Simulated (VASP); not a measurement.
Consider the following.

```
CELL_PARAMETERS angstrom
      4.10636     0.00000     0.00000
      0.00000     4.10636     0.00000
      0.00000     0.00000     4.10636
ATOMIC_POSITIONS crystal
  Sc 0.00000 0.00000 0.00000
  Al 0.00000 0.50000 0.50000
  Al 0.50000 0.00000 0.50000
  Al 0.50000 0.50000 0.00000
```

All values below come from PBE GGA, VASP's PBE PAW potentials (set 64) (plane waves; VASP). Settings: 480 eV cut-off, 8×8×8 Γ-centred mesh, first-order Methfessel-Paxton smearing of 0.10 eV, potentials Sc_sv Al.

Stress in GPa, positive for a compressed cell; the cube axes lie along x, y and z, and the ions stay on their sites.

```
strain                                      σxx    σyy    σzz
----------------------------------------  -----  -----  -----
none                                       0.00   0.00   0.00
εxx = -0.5 %, εyy = -0.5 %, εzz = -0.5 %   1.32   1.32   1.32
εxx = +1.0 %, εyy = +1.0 %, εzz = +1.0 %  -2.40  -2.40  -2.40
εxx = -1.5 %, εzz = -1.5 %                 3.53   1.29   3.53
```

Fit C11 and C12 to these rows, and predict the stress for εyy = +3.0 %.

Least squares on Δσ_i = −C11 ε_i − C12 (ε_j + ε_k) over all components shown gives C11 = 186 GPa and C12 = 37 GPa, and so σxx, σyy, σzz = -1.10, -5.58, -1.10 GPa. The run gave -1.07, -4.90, -1.07 GPa; the difference holds the non-linear terms and numerical noise.

Left out are shears, moved atoms, failed runs and, from the fit, strains over 2.5 %.

The compound is Al3Sc in the L1_2 structure.
